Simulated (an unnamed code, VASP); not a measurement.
## SnS2 in two plane-wave programs

Wanted: the spread between two codes on one cell, functional and k mesh. Of the first pair: The structure shown is the start of the unnamed-code relaxation below; VASP solves that cell, so the two are compared at the walk's first step.

Program: the unnamed code. Level of theory: plane waves, with VASP 6.6.1 beside it; PBE with D3(BJ). Results are calculated unless marked as measured.

## Step 1: The starting structure

Symmetry: P-3m1, No. 164, trigonal system. Conventional cell: a = 3.680 Å, b = 3.680 Å, c = 5.900 Å, α = 90.00°, β = 90.00°, γ = 120.00°. S has 3 Sn at 2.59 Å nearest. Nearest to Sn lie 6 S at 2.59 Å. Farther neighbours and most contacts between anions are not listed.

## Step 2: unnamed code: relaxation, PBE with D3(BJ)

The unnamed code runs on its default PAW (the set named soft_2) files.

The two programs are compared at the cell with which this relaxation starts, whose forces are those of its first step.

input.yaml reads:

```yaml
crystal:
  lattice:
    - [3.68, 0.0, 0.0]
    - [-1.84, 3.1869734859, 0.0]
    - [0.0, 0.0, 5.9]
  atoms:
    - { symbol: S, position: [0.3333333333, 0.6666666667, 0.0] }
    - { symbol: Sn, position: [0.0, 0.0, 0.2508474576] }
    - { symbol: S, position: [0.6666666667, 0.3333333333, 0.5016949153] }
kpoints:
  mp_grid: { grid: [8, 8, 4] }
scf:
  occupations: { method: fixed }
  max_iter: 120
hamiltonian:
  xc: pbe
  dispersion: d3bj
output: {}
relax:
  f_tol: 0.01
  max_steps: 40
  cell: { fix: [a, b, angles] }
```

On the command line:

```sh
dft run input.yaml --threads 4 --pin off --max-ram 8192MiB --backend cpu --events-out ev --progress --plain --runs-dir out
```

Numbers of over 12 decimals in the logs are rounded to 6 here.

What it wrote:

```text
Engine: dft, aarch64-unknown-linux-gnu
Pseudopotentials: kind: paw
Pseudopotential: S, paw, valence charge 6, recommended cutoff 420 eV (normal), S.paw
Pseudopotential: Sn, paw, valence charge 14, recommended cutoff 420 eV (normal), Sn.paw
Functional definition: PBE
  parameter kappa = 0.804
  parameter beta = 0.066725
  exchange = pbe_x(kappa = kappa, mu = beta*pi^2/3)
  correlation = pbe_c(beta = beta)
Crystal: 3 atoms, lattice volume = 69.196 Å³
Basis set: ecut = 420 eV, 1387 PW (Γ), exchange–correlation on 50×50×80 points (8 copies of the dense FFT grid, shifted against one another)
Bands: 17, of which v1, the nominal top of the filled ones, is band 13 counted from 1 (12 counted from 0)
Symmetry: 12 space group operations
Space group: P-3m1 (ITA 164), of the structure as read, at distance tolerance 4.1e-5 Å
k-points: 35 of 256
Non-local potential: S, projectors of the file, l = 0: 2, l = 1: 2, l = 2: 2
Non-local potential: Sn, projectors of the file, l = 0: 2, l = 1: 2, l = 2: 2, l = 3: 2
PAW form: soft (Blöchl's): semilocal exchange-correlation on the pseudo side does not see the compensation charge
PAW one-centre angular grid: S, 110 points (default); XC on 64 Gauss nodes
PAW one-centre angular grid: Sn, 590 points (default); XC on 64 Gauss nodes
Initial density: superposition of atomic densities (neutral atoms: chi_scale 0, normalization atom), corrected by the library's trained network
Initial wavefunctions: pseudopotential atomic-orbital guess
Functional: x = pbe(κ = 0.804, μ = 0.219515), c = pbe(β = 0.066725)
SCF iter   1: F=—  HF=-7830.396984 eV  |F-HF|=—  |Δ(HF+E_count)|=         —  Δρ=1.11e-3  dr2=4.86e-4  ethr=1.77e-3  ⟨swp⟩=5.0  Hψ=2793  notcnv=0  defer=66
preconditioner: auto → Resta (q_TF=auto, 2.318 Å⁻¹)  ε∞=3.0  [insulator: Δε(μ)=1.378 eV  Ē_g=15.987 eV  n_scr=22 (ndim 8)  ℏωp=22.8 eV  f_vac=0.024  ε∞_Penn≈3.0]
SCF iter   2: F=—  HF=-7830.396449 eV  |F-HF|=—  |Δ(HF+E_count)|=   5.35e-4  Δρ=5.99e-4  dr2=2.22e-4  ethr=1.87e-6  ⟨swp⟩=2.0  Hψ=1400  notcnv=0  defer=70
SCF iter   3: F=—  HF=-7830.396637 eV  |F-HF|=—  |Δ(HF+E_count)|=   1.88e-4  Δρ=3.75e-4  dr2=7.86e-5  ethr=8.54e-7  ⟨swp⟩=2.0  Hψ=1120  notcnv=0  defer=70
SCF iter   4: F=—  HF=-7830.396667 eV  |F-HF|=—  |Δ(HF+E_count)|=   2.95e-5  Δρ=1.54e-4  dr2=1.37e-5  ethr=3.02e-7  ⟨swp⟩=2.2  Hψ=812  notcnv=0  defer=66
SCF iter   5: F=—  HF=-7830.396662 eV  |F-HF|=—  |Δ(HF+E_count)|=   5.00e-6  Δρ=2.43e-5  dr2=8.14e-7  ethr=5.28e-8  ⟨swp⟩=2.0  Hψ=1050  notcnv=0  defer=70
SCF iter   6: F=—  HF=-7830.396662 eV  |F-HF|=—  |Δ(HF+E_count)|=   7.59e-8  Δρ=1.74e-5  dr2=2.03e-7  ethr=3.13e-9  ⟨swp⟩=2.1  Hψ=720  notcnv=0  defer=70
SCF iter   7: F=-7830.396662 eV  HF=-7830.396662 eV  |F-HF|=2.16e-8  |Δ(HF+E_count)|=   6.78e-8  Δρ=5.78e-6  dr2=2.36e-8  ethr=3.85e-10  ⟨swp⟩=4.5  Hψ=1967  notcnv=0
SCF 1 converged in 7 iterations: F = -7830.396662 eV  dr2 = 2.36e-8
  greatest PAW one-centre occupation: 0.993 electrons in one spin orbital (limit 2), on the Sn atom at site 1 (counted from 0), in its partial waves of l = 2
relax step   1: F+E_penalty+E_count = -7830.39666153 eV  Δ(F+E_penalty+E_count) = +0.000e0 eV  max|allowed force component| = 2.913e-2 eV/Å  Δτ_max = 0.0000 Å  P = -0.692 GPa  Ω = 69.196 Å³  fix = [a, b, alpha, beta, gamma]  reactions: a -0.706, b -0.706 GPa  (7 SCF iters, dr2 threshold 1.00e-7 eV, accepted)
[...]
relax step   2: F+E_penalty+E_count = -7830.39860715 eV  Δ(F+E_penalty+E_count) = -1.946e-3 eV  max|allowed force component| = 2.620e-2 eV/Å  Δτ_max = 0.0107 Å  P = -0.298 GPa  Ω = 68.386 Å³  energy of the carried Pulay correction = +2.074e-4 eV  fix = [a, b, alpha, beta, gamma]  reactions: a -0.432, b -0.432 GPa  (5 SCF iters, dr2 threshold 3.00e-7 eV, accepted)
[...]
relax step   3: F+E_penalty+E_count = -7830.39904667 eV  Δ(F+E_penalty+E_count) = -4.395e-4 eV  max|allowed force component| = 1.788e-2 eV/Å  Δτ_max = 0.0165 Å  P = -0.301 GPa  Ω = 67.752 Å³  energy of the carried Pulay correction = +3.713e-4 eV  fix = [a, b, alpha, beta, gamma]  reactions: a -0.433, b -0.433 GPa  (5 SCF iters, dr2 threshold 4.29e-8 eV, accepted)
[...]
relax step   4: F+E_penalty+E_count = -7830.39906914 eV  Δ(F+E_penalty+E_count) = -2.246e-5 eV  max|allowed force component| = 1.840e-4 eV/Å  Δτ_max = 0.0051 Å  P = -0.280 GPa  Ω = 67.927 Å³  energy of the carried Pulay correction = +3.260e-4 eV  fix = [a, b, alpha, beta, gamma]  reactions: a -0.419, b -0.419 GPa  (5 SCF iters, dr2 threshold 2.00e-8 eV, accepted)
[...]
relax step   5: F+E_penalty+E_count = -7830.39878826 eV  Δ(F+E_penalty+E_count) = +2.809e-4 eV  max|allowed force component| = 3.220e-4 eV/Å  Δτ_max = 0.0000 Å  P = -0.281 GPa  Ω = 67.927 Å³  fix = [a, b, alpha, beta, gamma]  reactions: a -0.418, b -0.418 GPa  stress off target by 4.72e-3 GPa on what of the cell is left free  SCF on the basis re-selected at this cell (its energy is not comparable with the rows above)  (5 SCF iters)
basis re-selected at this cell: Δ(F+E_penalty+E_count) = +2.809e-4 eV, ΔP = -0.000 GPa vs the last step (what re-selecting the basis moved, of the pressure what is left beyond the Pulay correction that the steps carried, after the strain that the cell walked since its last selection, with what the two solves' SCF thresholds leave and, on support functions, any second-order correction that the steps lacked; it is no m [...]
SCF converged after 5 iterations
Free energy (F): -7830.398788 eV
Harris-Foulkes:  -7830.398788 eV  (|F-HF|=7.28e-12)
Internal energy: -7830.398788 eV  (E = F + TS)
E sigma→0 (E₀):  -7830.398788 eV
Fermi energy:    6.668252 eV
--- Per-component energies (eV) ---
  E_band       = -117.973845
  E_kinetic    = 400.402078
  E_local      = -1539.832221  (includes V_loc(G=0)·N_el)
  E_nonlocal   = 26.998940
  E_hartree    = 819.007392
  E_xc         = -574.705158
  E_vxc        = -268.746737  (∫ρ·V_xc dr)
  E_paw        = -5343.149122  (= ΣΔE_a)
  E_vpaw       = -374.810780  (= ΣTr[D̂ρ^β])
  E_aug_tail   = 0.000003  (compensation charges beyond the density's cutoff)
  E_ewald      = -1618.139347
  E_disp       = -0.981352  (pairwise vdW)
  E_smearing   = -0.000000  (= −TS)
  E_closure    = -0.000000  (closes the sum)
  Σ components = -7830.398788   (vs F -7830.398788, Δ=0.00e0)
--- Forces (eV/Å), atoms counted from 1 ---
  atom   1  S     -0.00000000     0.00000000    -0.00032202
  atom   2  Sn     0.00000000    -0.00000000     0.00000000
  atom   3  S     -0.00000000     0.00000000     0.00032202
  max |Σ_I F_I| component: 1.85e-17 eV/Å
--- Stress (GPa, compression-positive) ---
       -0.418417      -0.000000       0.000000
        0.000000      -0.418417       0.000000
        0.000000       0.000000      -0.004722
  P = ⅓ Tr σ = -0.2805 GPa (-2.805 kbar)
--- Relaxed structure (4 steps of the walk, 4 accepted, 1 SCFs on fresh bases) ---
  F+E_penalty+E_count = -7830.39878826 eV   max|allowed force component| = 3.220e-4 eV/Å   (the final SCF, on the basis selected at the relaxed cell)
  cell:  # Å, volume = 67.9273 Å³
    - [3.680000, 0, 0]
    - [-1.840000, 3.186973, 0]
    - [0, 0, 5.791856]
  atoms:
    - { symbol: S, position: [0.333333, 0.666667, -0.00373582] }
    - { symbol: Sn, position: [0, 0, 0.250847] }
    - { symbol: S, position: [0.666667, 0.333333, 0.505431] }
```

The job ended after 2.4 s (4 threads of Arm Neoverse V2, shared host; peak memory 0.38 GiB).

## Step 3: VASP: single point, PBE with D3(BJ), start cell, pair 1

The same cell, functional and mesh now go to VASP, with its own data sets.

Lines of VASP's logs that name or quote its potential files are left out.

INCAR reads:

```
SYSTEM = SnS2
PREC = Accurate
ENCUT = 400
EDIFF = 1E-06
NELM = 120
ISMEAR = 0
SIGMA = 0.01
LREAL = .FALSE.
ALGO = Normal
GGA = PE
IVDW = 12
NBANDS = 19
LORBIT = 11
LWAVE = .FALSE.
LCHARG = .FALSE.
ISIF = 2
LASPH = .TRUE.
GGA_COMPAT = .FALSE.
EFERMI = MIDGAP
```

POSCAR reads:

```
SnS2
1.0
    3.6800000000      0.0000000000      0.0000000000
   -1.8400000000      3.1869730000      0.0000000000
    0.0000000000      0.0000000000      5.9000000000
S Sn
2 1
Direct
    0.3333333333      0.6666666667      1.0000000000
    0.6666666667      0.3333333333      0.5016949152
    0.0000000000      0.0000000000      0.2508474576
```

KPOINTS reads:

```
Automatic mesh
0
Gamma
8 8 4
0 0 0
```

PAW data sets: S and Sn_d (PBE family, release 64).

On the command line:

```sh
mpirun -np 1 vasp_std
```

What it wrote:

```text
[banner, memory and clock lines left out]
running    1 mpi-ranks, on    1 nodes
 distrk:  each k-point on    1 cores,    1 groups
 distr:  one band on    1 cores,    1 groups

 POSCAR found type information on POSCAR S Sn
 POSCAR found :  2 types and       3 ions
 LDA part: xc-table for (Slater+PW92), standard interpolation
 POSCAR, INCAR and KPOINTS ok, starting setup
 FFT: planning ... GRIDC
 FFT: planning ... GRID_SOFT
 FFT: planning ... GRID
 WAVECAR not read
 entering main loop
       N       E                     dE             d eps       ncg     rms          rms(c)
DAV:   1     0.192670853365E+03    0.19267E+03   -0.11110E+04  1362   0.142E+03
DAV:   2     0.691927964818E+01   -0.18575E+03   -0.18000E+03  1466   0.358E+02
DAV:   3    -0.130284411944E+02   -0.19948E+02   -0.19678E+02  1640   0.112E+02
DAV:   4    -0.136609338035E+02   -0.63249E+00   -0.63161E+00  1651   0.215E+01
DAV:   5    -0.136760510758E+02   -0.15117E-01   -0.15114E-01  1809   0.335E+00    0.849E+00
DAV:   6    -0.131957589860E+02    0.48029E+00   -0.10352E+00  2031   0.110E+01    0.614E+00
DAV:   7    -0.131737467985E+02    0.22012E-01   -0.28660E-01  1597   0.339E+00    0.207E+00
DAV:   8    -0.131734150120E+02    0.33179E-03   -0.26877E-02  1754   0.161E+00    0.629E-01
DAV:   9    -0.131738300553E+02   -0.41504E-03   -0.28884E-03  1578   0.409E-01    0.161E-01
DAV:  10    -0.131738284231E+02    0.16321E-05   -0.36721E-04  1696   0.131E-01    0.746E-02
DAV:  11    -0.131738831889E+02   -0.54766E-04   -0.83436E-05  1462   0.564E-02    0.252E-02
DAV:  12    -0.131738824831E+02    0.70580E-06   -0.36401E-06  1683   0.134E-02
   1 F= -.14135261E+02 E0= -.14135261E+02  d E =0.000000E+00
```

Parts of OUTCAR (step 3):

```text
ion  position               nearest neighbor table
   1  0.333  0.667  0.000-   3 2.59   3 2.59   3 2.59
   2  0.667  0.333  0.502-   3 2.59   3 2.59   3 2.59
   3  0.000  0.000  0.251-   2 2.59   1 2.59   2 2.59   1 2.59   2 2.59   1 2.59

  LATTYP: Found a hexagonal cell.
 ALAT       =     3.6800000000
 C/A-ratio  =     1.6032608696

 Subroutine GETGRP returns: Found 12 space group operations
 (whereof  6 operations were pure point group operations)

The static configuration has the point symmetry C_3v.
 The point group associated with its full space group is D_3d.

 Found     35 irreducible k-points:

   k-points           NKPTS =     35   k-points in BZ     NKDIM =     35   number of bands    NBANDS=     19

   dimension x,y,z NGX =    24 NGY =   24 NGZ =   40
   dimension x,y,z NGXF=    48 NGYF=   48 NGZF=   80

   ENCUT  =  400.0 eV  29.40 Ry    5.42 a.u.   6.00  6.00  9.62*2*pi/ulx,y,z

   NELECT =      26.0000    total number of electrons

 k-points in reciprocal lattice and weights: Automatic mesh
   0.00000000  0.00000000  0.00000000       0.004
   0.12500000  0.00000000  0.00000000       0.023
   0.25000000  0.00000000  0.00000000       0.023
   0.37500000 -0.00000000  0.00000000       0.023
   0.50000000  0.00000000  0.00000000       0.012
   0.12500000  0.12500000  0.00000000       0.023
   0.25000000  0.12500000  0.00000000       0.047
   0.37500000  0.12500000  0.00000000       0.047
   0.25000000  0.25000000  0.00000000       0.023
[...]
0.25000000  0.25000000  0.50000000       0.023
   0.37500000  0.25000000  0.50000000       0.023

 average (electrostatic) potential at core
       1 -85.9679       2 -85.9679       3-102.0218

 E-fermi :   5.2036

 k-point     1 :       0.0000    0.0000    0.0000
  band No.  band energies     occupation
    ...
      9       3.8581      2.00000
     10       3.8581      2.00000
     11       4.1146      2.00000
     12       4.1146      2.00000
     13       4.5078      2.00000
     14       6.2794      0.00000
     15       8.1043      0.00000
     16       9.8660      0.00000
     17       9.8660      0.00000
     18      13.4676      0.00000
    ...

 k-point     2 :       0.1250    0.0000    0.0000
  band No.  band energies     occupation
    ...
      9       2.5982      2.00000
     10       3.3446      2.00000
     11       3.5098      2.00000
     12       4.3261      2.00000
     13       4.5002      2.00000
     14       7.0563      0.00000
     15       8.7814      0.00000
     16       9.6270      0.00000
     17      10.1573      0.00000
     18      12.8466      0.00000
    ...

 k-point     3 :       0.2500    0.0000    0.0000
  band No.  band energies     occupation
    ...
      9       1.1368      2.00000
     10       2.3767      2.00000
     11       2.6744      2.00000
     12       4.3174      2.00000
     13       4.3392      2.00000
     14       7.0039      0.00000
     15       9.1106      0.00000
     16      10.5646      0.00000
     17      10.7018      0.00000
     18      11.6666      0.00000
    ...

 Edisp (eV)   -0.96138

  Total      -0.35397    -0.35397    -0.31956     0.00000     0.00000     0.00000
  in kB      -8.19597    -8.19597    -7.39921     0.00000     0.00000     0.00000
  external pressure =       -7.93 kB  Pullay stress =        0.00 kB

  energy-cutoff  :      400.00
  volume of cell :       69.20
      direct lattice vectors                 reciprocal lattice vectors
     3.680000000  0.000000000  0.000000000     0.271739130  0.156888684  0.000000000
    -1.840000000  3.186973000  0.000000000     0.000000000  0.313777368  0.000000000
     0.000000000  0.000000000  5.900000000     0.000000000  0.000000000  0.169491525

 POSITION                                       TOTAL-FORCE (eV/Angst)
 -----------------------------------------------------------------------------------
     -0.00000      2.12465      0.00000         0.000000     -0.000000      0.034639
      1.84000      1.06232      2.96000        -0.000000      0.000000     -0.034639
      0.00000      0.00000      1.48000         0.000000     -0.000000     -0.000000
 -----------------------------------------------------------------------------------
    total drift:                                0.000000     -0.000000      0.000034

  FREE ENERGIE OF THE ION-ELECTRON SYSTEM (eV)
  ---------------------------------------------------
  free  energy   TOTEN  =       -14.1352611314 eV

  energy  without entropy=      -14.1352611314  energy(sigma->0) =      -14.13526113

 total charge
# of ion       s       p       d       tot
------------------------------------------
    1        1.367   2.328   0.000   3.695
    2        1.367   2.328   0.000   3.695
    3        1.023   1.021  10.134  12.178
--------------------------------------------------
tot          3.756   5.678  10.134  19.568

[... 3 further parts left out ...]
```

The run ends at a pressure of -0.79 GPa, with forces up to 0.035 eV/Å.

## Step 4: Comparison

Known differences besides the potentials themselves: fixed occupations in the unnamed code, narrow Gaussian smearing in VASP; the cutoff is 420 eV in the unnamed code and 400 eV in VASP. Total energies have different zeros and are not compared.

The largest component of a force difference here is 6 meV/Å.

## Step 5: unnamed code: relaxation, PBE with D3(BJ)

This run makes the geometry at which the two programs are then compared. The cell compared in this pair holds 67.93 Å³, against 69.20 Å³ for the pair before.

The structure compared here is the end of the unnamed-code relaxation.

This is the run of step 2 again, met here at its other cell.

## Step 6: VASP: single point, PBE with D3(BJ), cell relaxed in part, pair 2

The same cell, functional and mesh now go to VASP, with its own data sets.

INCAR: that of step 3 with these lines changed.

```diff
@@ -2,3 +2,3 @@
 PREC = Accurate
-ENCUT = 400
+ENCUT = 500
 EDIFF = 1E-06
```

POSCAR reads:

```
SnS2
1.0
    3.6800000000      0.0000000000      0.0000000000
   -1.8400000000      3.1869734859      0.0000000000
    0.0000000000      0.0000000000      5.7918563049
S Sn
2 1
Direct
    0.3333333333      0.6666666667      0.9962641838
    0.6666666667      0.3333333333      0.5054307314
    0.0000000000      0.0000000000      0.2508474576
```

KPOINTS is that of step 3.

On the command line:

```sh
mpirun -np 1 vasp_std
```

What it wrote:

```text
[... set-up lines as in an earlier step ...]
 entering main loop
       N       E                     dE             d eps       ncg     rms          rms(c)
DAV:   1     0.210779447302E+03    0.21078E+03   -0.12487E+04  1353   0.164E+03
DAV:   2     0.106899323140E+02   -0.20009E+03   -0.19270E+03  1446   0.407E+02
DAV:   3    -0.127894825669E+02   -0.23479E+02   -0.23032E+02  1609   0.122E+02
DAV:   4    -0.136348371306E+02   -0.84535E+00   -0.84335E+00  1575   0.243E+01
[...]
DAV:  10    -0.131560222734E+02    0.38139E-05   -0.36766E-04  1714   0.135E-01    0.745E-02
DAV:  11    -0.131560773727E+02   -0.55099E-04   -0.81710E-05  1462   0.562E-02    0.238E-02
DAV:  12    -0.131560770669E+02    0.30589E-06   -0.36389E-06  1711   0.136E-02
   1 F= -.14137197E+02 E0= -.14137197E+02  d E =0.000000E+00
```

Parts of OUTCAR (step 6):

```text
 Edisp (eV)   -0.98112

  Total      -0.22878    -0.22878    -0.03632     0.00000     0.00000     0.00000
  in kB      -5.39615    -5.39615    -0.85658     0.00000     0.00000     0.00000
  external pressure =       -3.88 kB  Pullay stress =        0.00 kB

 POSITION                                       TOTAL-FORCE (eV/Angst)
 -----------------------------------------------------------------------------------
     -0.00000      2.12465      5.77022        -0.000000      0.000000      0.006691
      1.84000      1.06232      2.92738        -0.000000      0.000000     -0.006691
      0.00000      0.00000      1.45287         0.000000      0.000000      0.000000
 -----------------------------------------------------------------------------------
    total drift:                                0.000000      0.000000      0.000009

  FREE ENERGIE OF THE ION-ELECTRON SYSTEM (eV)
  ---------------------------------------------------
  free  energy   TOTEN  =       -14.1371966252 eV

  energy  without entropy=      -14.1371966252  energy(sigma->0) =      -14.13719663

[... 1 part as in an earlier step ...]

[... 2 further parts left out ...]
[key lines of the parts left out:]
E-fermi :   5.4773
```

The run ends at a pressure of -0.39 GPa, with forces up to 0.0067 eV/Å.

## Step 7: Comparison

What differs besides the data sets and the points named for the pairs above, as far as they apply: the cutoff is 420 eV in the unnamed code and 500 eV in VASP; the unnamed code's pressure holds a Pulay correction, VASP's none. Total energies have different zeros and are not compared.

The two programs side by side:

```
              quantity  unnamed  VASP  difference
        pressure (GPa)   -0.28  -0.39       +0.11
gap on the k mesh (eV)   1.287  1.302      -0.015
```

The largest component of a force difference here is 7 meV/Å. A gap on the mesh is an upper bound, since the band edges may lie between its points.

## Step 8: Outcome

| Item | Value |
| --- | --- |
| r.m.s. force difference (single point, PBE with D3(BJ), start cell, pair 1) | 2.6 meV/Å |
| difference in gap on the k mesh (single point, PBE with D3(BJ), cell relaxed in part, pair 2) | -0.015 eV |

In words: The r.m.s. force difference is 2.6 meV/Å (single point, PBE with D3(BJ), start cell, pair 1), within the 12 meV/Å picked in this series as the mark of a large difference. How closely two codes agree says nothing of how well the functional describes the real material.

[Lines on the potential files, build, host, timing and source positions are cut from VASP's logs without a mark.]

[Logs are printed without paths, hosts, clocks, repeated set-up lines and the standing remarks that a program may print on its own settings, such as how far it seeks lower states.]

[Hosts, paths, dates, database ids (printed as entryN), source tags and the programs' standing remarks are cut or masked in the printed files.]

[VASP runs that did not converge can be left out without a line of their own.]
